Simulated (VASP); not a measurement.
Consider the following.

```
CELL_PARAMETERS angstrom
      0.00000     2.00204     2.00204
      2.00204     0.00000     2.00204
      2.00204     2.00204     0.00000
ATOMIC_POSITIONS crystal
  Li 0.00000 0.00000 0.00000
  F  0.50000 0.50000 0.50000
```

The numbers are results of PBEsol GGA, VASP's PBE PAW potentials (set 64) (plane waves; VASP), not measurements. Numerical set-up: 600 eV cut-off, 14×14×14 Γ-centred mesh, Gaussian smearing of 0.050 eV, potentials Li_sv F.

Each row applies one change to this cell, which was relaxed at other settings and keeps the small stress of the first row; at a fixed cut-off the stress holds a Pulay part, so it need not integrate to ΔE exactly. Stress is in GPa, positive when the cell is compressed; gaps are those on the k-mesh, and 0.00 means metallic.

| change | ΔE (meV/atom) | σxx | σyy | σzz | largest shear component, with its sign (GPa) | gap (eV) |
|---|---|---|---|---|---|---|
| none | 0.0 | -0.34 | -0.34 | -0.34 | 0.00 | 9.08 |
| uniaxial strain of +0.5 % along z | -0.1 | -0.56 | -0.56 | -0.98 | 0.00 | 9.02 |
| uniaxial strain of -0.5 % along z | 0.2 | -0.11 | -0.11 | 0.34 | 0.00 | 9.12 |
| uniaxial strain of +1.0 % along z | 0.1 | -0.78 | -0.78 | -1.58 | 0.00 | 8.97 |
| uniaxial strain of -1.0 % along z | 0.6 | 0.15 | 0.15 | 1.09 | 0.00 | 9.16 |
| uniaxial strain of +1.5 % along z | 0.3 | -0.99 | -0.99 | -2.14 | 0.00 | 8.92 |
| uniaxial strain of -1.5 % along z | 1.2 | 0.38 | 0.38 | 1.86 | 0.00 | 9.20 |
| uniaxial strain of +2.0 % along z | 0.7 | -1.20 | -1.20 | -2.66 | 0.00 | 8.87 |
| uniaxial strain of -2.0 % along z | 1.9 | 0.63 | 0.63 | 2.68 | 0.00 | 9.24 |
| uniaxial strain of +2.5 % along z | 1.3 | -1.40 | -1.40 | -3.15 | 0.00 | 8.82 |
| uniaxial strain of -2.5 % along z | 2.9 | 0.88 | 0.88 | 3.54 | 0.00 | 9.28 |
| uniaxial strain of +3.0 % along z | 1.9 | -1.60 | -1.60 | -3.61 | 0.00 | 8.77 |
| uniaxial strain of -3.0 % along z | 4.1 | 1.13 | 1.13 | 4.47 | 0.00 | 9.32 |

Failed runs are left out, and for metals the shear rows, which the mesh's noise covers.

The compound is LiF in the rock salt structure.
